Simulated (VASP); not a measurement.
OSZICAR of a VASP run on AlC₆₂:

OSZICAR:
```
...
RMM:   7    -0.566582665352E+03   -0.81994E-04   -0.96308E-04   337   0.731E-02    0.346E-02
RMM:   8    -0.566582671823E+03   -0.64714E-05   -0.21623E-04   315   0.342E-02    0.982E-03
RMM:   9    -0.566582674461E+03   -0.26381E-05   -0.41859E-05   242   0.159E-02
   6 F= -.56658267E+03 E0= -.56658267E+03  d E =-.920416E+00
       N       E                     dE             d eps       ncg     rms          rms(c)
DAV:   1    -0.566780953876E+03   -0.19828E+00   -0.19571E+01   316   0.125E+01    0.106E+00
RMM:   2    -0.566794236590E+03   -0.13283E-01   -0.35170E-01   316   0.167E+00    0.558E-01
RMM:   3    -0.566793635530E+03    0.60106E-03   -0.44735E-02   318   0.581E-01    0.376E-01
RMM:   4    -0.566792465024E+03    0.11705E-02   -0.12568E-02   317   0.257E-01    0.135E-01
RMM:   5    -0.566792566652E+03   -0.10163E-03   -0.21720E-03   326   0.109E-01    0.715E-02
RMM:   6    -0.566792585799E+03   -0.19147E-04   -0.48784E-04   324   0.499E-02    0.218E-02
RMM:   7    -0.566792592427E+03   -0.66282E-05   -0.79974E-05   288   0.212E-02
   7 F= -.56679259E+03 E0= -.56679259E+03  d E =-.113033E+01
       N       E                     dE             d eps       ncg     rms          rms(c)
DAV:   1    -0.567529902096E+03   -0.73732E+00   -0.85769E+01   316   0.259E+01    0.260E+00
RMM:   2    -0.567539404570E+03   -0.95025E-02   -0.15265E+00   316   0.328E+00    0.130E+00
RMM:   3    -0.567516272468E+03    0.23132E-01   -0.20276E-01   319   0.120E+00    0.810E-01
RMM:   4    -0.567512671314E+03    0.36012E-02   -0.55844E-02   316   0.539E-01    0.336E-01
RMM:   5    -0.567513533383E+03   -0.86207E-03   -0.12027E-02   337   0.237E-01    0.148E-01
RMM:   6    -0.567513625451E+03   -0.92067E-04   -0.16034E-03   318   0.978E-02    0.305E-02
RMM:   7    -0.567513654506E+03   -0.29056E-04   -0.37884E-04   333   0.441E-02    0.215E-02
RMM:   8    -0.567513657235E+03   -0.27285E-05   -0.85312E-05   308   0.217E-02
   8 F= -.56751366E+03 E0= -.56751366E+03  d E =-.721065E+00
       N       E                     dE             d eps       ncg     rms          rms(c)
DAV:   1    -0.567517141896E+03   -0.34874E-02   -0.43127E-01   368   0.184E+00    0.192E-01
RMM:   2    -0.567517118987E+03    0.22909E-04   -0.78969E-03   316   0.231E-01    0.970E-02
RMM:   3    -0.567516965265E+03    0.15372E-03   -0.10356E-03   319   0.857E-02    0.566E-02
RMM:   4    -0.567516950507E+03    0.14758E-04   -0.30962E-04   316   0.400E-02    0.195E-02
RMM:   5    -0.567516954501E+03   -0.39935E-05   -0.59207E-05   243   0.170E-02
   9 F= -.56751695E+03 E0= -.56751695E+03  d E =-.724362E+00
       N       E                     dE             d eps       ncg     rms          rms(c)
DAV:   1    -0.567981919110E+03   -0.46497E+00   -0.61097E+01   316   0.217E+01    0.300E+00
RMM:   2    -0.567901142526E+03    0.80777E-01   -0.14899E+00   316   0.293E+00    0.139E+00
RMM:   3    -0.567853155366E+03    0.47987E-01   -0.16856E-01   317   0.113E+00    0.732E-01
RMM:   4    -0.567850090524E+03    0.30648E-02   -0.51775E-02   316   0.518E-01    0.251E-01
RMM:   5    -0.567850233609E+03   -0.14308E-03   -0.84238E-03   326   0.210E-01    0.131E-01
RMM:   6    -0.567850335766E+03   -0.10216E-03   -0.17818E-03   325   0.928E-02    0.437E-02
RMM:   7    -0.567850349987E+03   -0.14220E-04   -0.27351E-04   335   0.382E-02    0.208E-02
RMM:   8    -0.567850352268E+03   -0.22814E-05   -0.55879E-05   253   0.172E-02
  10 F= -.56785035E+03 E0= -.56785035E+03  d E =-.333398E+00
       N       E                     dE             d eps       ncg     rms          rms(c)
DAV:   1    -0.567860255794E+03   -0.99058E-02   -0.10090E+00   344   0.280E+00    0.397E-01
RMM:   2    -0.567858971737E+03    0.12841E-02   -0.25359E-02   316   0.378E-01    0.195E-01
RMM:   3    -0.567857961107E+03    0.10106E-02   -0.28847E-03   317   0.146E-01    0.940E-02
RMM:   4    -0.567857916112E+03    0.44995E-04   -0.88105E-04   316   0.678E-02    0.314E-02
RMM:   5    -0.567857916162E+03   -0.50659E-07   -0.13409E-04   322   0.270E-02    0.152E-02
RMM:   6    -0.567857918153E+03   -0.19904E-05   -0.30322E-05   213   0.119E-02
  11 F= -.56785792E+03 E0= -.56785792E+03  d E =-.340964E+00
       N       E                     dE             d eps       ncg     rms          rms(c)
DAV:   1    -0.567899982755E+03   -0.42067E-01   -0.15823E+01   324   0.113E+01    0.102E+00
RMM:   2    -0.567908992225E+03   -0.90095E-02   -0.29836E-01   316   0.151E+00    0.550E-01
RMM:   3    -0.567906704081E+03    0.22881E-02   -0.37004E-02   318   0.529E-01    0.340E-01
RMM:   4    -0.567906035721E+03    0.66836E-03   -0.12614E-02   317   0.256E-01    0.101E-01
RMM:   5    -0.567906102741E+03   -0.67020E-04   -0.18311E-03   323   0.105E-01    0.635E-02
RMM:   6    -0.567906117030E+03   -0.14289E-04   -0.50901E-04   318   0.507E-02    0.149E-02
RMM:   7    -0.567906121538E+03   -0.45079E-05   -0.91153E-05   292   0.220E-02
  12 F= -.56790612E+03 E0= -.56790612E+03  d E =-.482034E-01
       N       E                     dE             d eps       ncg     rms          rms(c)
DAV:   1    -0.567919905332E+03   -0.13788E-01   -0.16713E+00   336   0.369E+00    0.330E-01
RMM:   2    -0.567920832979E+03   -0.92765E-03   -0.31553E-02   316   0.490E-01    0.180E-01
RMM:   3    -0.567920565187E+03    0.26779E-03   -0.38828E-03   318   0.171E-01    0.110E-01
RMM:   4    -0.567920493635E+03    0.71552E-04   -0.13742E-03   316   0.840E-02    0.324E-02
RMM:   5    -0.567920498524E+03   -0.48885E-05   -0.19285E-04   322   0.346E-02    0.208E-02
RMM:   6    -0.567920499975E+03   -0.14507E-05   -0.58455E-05   256   0.170E-02
  13 F= -.56792050E+03 E0= -.56792050E+03  d E =-.625818E-01
       N       E                     dE             d eps       ncg     rms          rms(c)
DAV:   1    -0.567930194752E+03   -0.96962E-02   -0.28770E+00   328   0.491E+00    0.304E-01
RMM:   2    -0.567932679590E+03   -0.24848E-02   -0.37691E-02   316   0.553E-01    0.185E-01
RMM:   3    -0.567932792391E+03   -0.11280E-03   -0.65155E-03   318   0.210E-01    0.708E-02
RMM:   4    -0.567932915071E+03   -0.12268E-03   -0.14417E-03   328   0.846E-02    0.358E-02
RMM:   5    -0.567932926202E+03   -0.11131E-04   -0.20053E-04   325   0.333E-02    0.221E-02
RMM:   6    -0.567932929979E+03   -0.37769E-05   -0.52765E-05   245   0.167E-02
  14 F= -.56793293E+03 E0= -.56793293E+03  d E =-.124300E-01
       N       E                     dE             d eps       ncg     rms          rms(c)
DAV:   1    -0.567933649533E+03   -0.72333E-03   -0.11683E-01   328   0.989E-01    0.609E-02
RMM:   2    -0.567933747209E+03   -0.97676E-04   -0.15249E-03   316   0.111E-01    0.367E-02
RMM:   3    -0.567933750427E+03   -0.32175E-05   -0.26147E-04   318   0.422E-02    0.138E-02
RMM:   4    -0.567933755207E+03   -0.47806E-05   -0.57454E-05   249   0.170E-02
  15 F= -.56793376E+03 E0= -.56793376E+03  d E =-.132552E-01
       N       E                     dE             d eps       ncg     rms          rms(c)
DAV:   1    -0.567936164849E+03   -0.24144E-02   -0.92041E-01   328   0.276E+00    0.174E-01
RMM:   2    -0.567936976206E+03   -0.81136E-03   -0.12121E-02   316   0.314E-01    0.102E-01
RMM:   3    -0.567937025479E+03   -0.49273E-04   -0.21505E-03   321   0.118E-01    0.444E-02
RMM:   4    -0.567937060629E+03   -0.35150E-04   -0.44598E-04   328   0.477E-02    0.205E-02
RMM:   5    -0.567937063265E+03   -0.26360E-05   -0.54486E-05   253   0.185E-02
  16 F= -.56793706E+03 E0= -.56793706E+03  d E =-.330806E-02
       N       E                     dE             d eps       ncg     rms          rms(c)
DAV:   1    -0.567937316493E+03   -0.25586E-03   -0.48030E-02   344   0.632E-01    0.399E-02
RMM:   2    -0.567937356709E+03   -0.40217E-04   -0.59993E-04   316   0.699E-02    0.234E-02
RMM:   3    -0.567937358573E+03   -0.18631E-05   -0.10112E-04   319   0.259E-02    0.100E-02
RMM:   4    -0.567937360135E+03   -0.15621E-05   -0.21236E-05   204   0.105E-02
  17 F= -.56793736E+03 E0= -.56793736E+03  d E =-.360493E-02
       N       E                     dE             d eps       ncg     rms          rms(c)
DAV:   1    -0.567937939731E+03   -0.58116E-03   -0.14902E-01   328   0.110E+00    0.695E-02
RMM:   2    -0.567938060931E+03   -0.12120E-03   -0.19521E-03   316   0.125E-01    0.420E-02
RMM:   3    -0.567938069757E+03   -0.88265E-05   -0.32607E-04   319   0.468E-02    0.233E-02
RMM:   4    -0.567938069895E+03   -0.13787E-06   -0.75610E-05   303   0.200E-02
  18 F= -.56793807E+03 E0= -.56793807E+03  d E =-.709760E-03
       N       E                     dE             d eps       ncg     rms          rms(c)
DAV:   1    -0.567938086343E+03   -0.16586E-04   -0.34484E-03   360   0.169E-01    0.101E-02
RMM:   2    -0.567938088193E+03   -0.18497E-05   -0.39398E-05   237   0.177E-02    0.552E-03
RMM:   3    -0.567938088112E+03    0.80836E-07   -0.59270E-06   176   0.651E-03    0.249E-03
RMM:   4    -0.567938088110E+03    0.16771E-08   -0.13367E-06   170   0.265E-03
  19 F= -.56793809E+03 E0= -.56793809E+03  d E =-.727975E-03
       N       E                     dE             d eps       ncg     rms          rms(c)
DAV:   1    -0.567938281077E+03   -0.19296E-03   -0.47492E-02   328   0.628E-01    0.392E-02
RMM:   2    -0.567938318111E+03   -0.37034E-04   -0.58491E-04   316   0.685E-02    0.235E-02
RMM:   3    -0.567938320128E+03   -0.20172E-05   -0.11101E-04   320   0.264E-02    0.881E-03
RMM:   4    -0.567938321765E+03   -0.16364E-05   -0.19938E-05   202   0.104E-02
  20 F= -.56793832E+03 E0= -.56793832E+03  d E =-.233654E-03
```

Task: Which electronic solver shows in the log?

Result: It is blocked Davidson (DAV) and then RMM-DIIS (RMM): each ionic step shown in full opens with a Davidson step and goes on with RMM-DIIS. The INCAR had ALGO = Fast.

Task: Can the final energy be trusted as converged?

Result: The calculation finished and met its thresholds. It stopped with EDIFF = 1E-5, NELM = 100, NSW = 70 and EDIFFG = -0.03 after 20 ionic steps (PBE GGA, plane waves, VASP's PBE PAW potentials (set 64)).  The cell is charged, with a uniform compensating background. The supercell is sampled at Γ alone, which is coarse: total energies, pressure and levels can be off, energies of defects by several tenths of an eV.

The cell is a supercell with a defect, built from C (diamond): Al_C-vac_C, charge +1. The run is not spin-polarised, so no state with unpaired spins was tried.
